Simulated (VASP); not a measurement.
VASP runs on GeS (space group Pnma) share one base input (LDA (Ceperley-Alder, Perdew-Zunger), plane waves, VASP's LDA PAW potentials (set 64)) and change the settings named in each case.

KPOINTS:
```
Regular mesh
0
gamma
  3 7 5
```

**INCAR**
```
SYSTEM = GeS
PREC = Accurate
ENCUT = 300
EDIFF = 1E-6
NELM = 100
ALGO = Normal
LREAL = .FALSE.
LASPH = .TRUE.
ISMEAR = 0
SIGMA = 0.01
LMAXMIX = 4
LWAVE = .FALSE.
LCHARG = .FALSE.
ISIF = 2
```

**POSCAR**
```
GeS
1
   10.8939480000     0.0000000000     0.0000000000
    0.0000000000     3.6409730000     0.0000000000
    0.0000000000     0.0000000000     4.5706230000
Ge S
4 4
Direct
  0.8722500000   0.2500000000   0.3668900000
  0.1277500000   0.7500000000   0.6331100000
  0.6277500000   0.7500000000   0.8668900000
  0.3722500000   0.2500000000   0.1331100000
  0.6548300000   0.2500000000   0.5147900000
  0.3451700000   0.7500000000   0.4852100000
  0.8451700000   0.7500000000   0.0147900000
  0.1548300000   0.2500000000   0.9852100000
```

POTCAR, in this order: Ge_d S (LDA.64 set). Program: vasp_std.

```json
[
 {"change": "base run", "E(σ→0) (eV/atom)": "-5.1768", "pressure (GPa)": "-5.38", "−TS (eV)": "0.0000"},
 {"change": "ISYM = 0", "E(σ→0) (eV/atom)": "-5.1768", "pressure (GPa)": "-5.37", "−TS (eV)": "0.0000"},
 {"change": "EDIFF = 1E-10", "E(σ→0) (eV/atom)": "-5.1768", "pressure (GPa)": "-5.36", "−TS (eV)": "0.0000"},
 {"change": "IVDW = 13 (refused)", "E(σ→0) (eV/atom)": "-", "pressure (GPa)": "-", "−TS (eV)": "-"},
 {"change": "NBANDS = 44", "E(σ→0) (eV/atom)": "-5.1768", "pressure (GPa)": "-5.34", "−TS (eV)": "0.0000"},
 {"change": "SIGMA = 0.5", "E(σ→0) (eV/atom)": "-5.1760", "pressure (GPa)": "-5.39", "−TS (eV)": "-0.0190"},
 {"change": "KPOINTS 2×6×5 Γ-centred mesh shifted by (0.5, 0.5, 0.5)", "E(σ→0) (eV/atom)": "-5.1784", "pressure (GPa)": "-5.43", "−TS (eV)": "0.0000"},
 {"change": "ENCUT = 270", "E(σ→0) (eV/atom)": "-5.1637", "pressure (GPa)": "(withheld)", "−TS (eV)": "0.0000"}
]
```

Task: What belongs in the gaps?

Result: 
- ENCUT = 270, pressure (GPa): -8.87

The drop in pressure at the lower cutoff is Pulay stress from the incomplete plane-wave basis, not a property of GeS. The pressures at 300 eV aren't converged with cutoff either.

Energies of different potentials or functionals have different zeros.

Left out are runs that ran out of time, are held back, or changed the cell or the kind of run, fixed moments of cells without a moment, rows past the twelfth, gaps on odd meshes, pressures of charged cells and columns that move by less than the noise.

The structure comes from a computed database's GeS entry. The cell was not relaxed at this level, its lattice was scaled by up to 2.5 %.
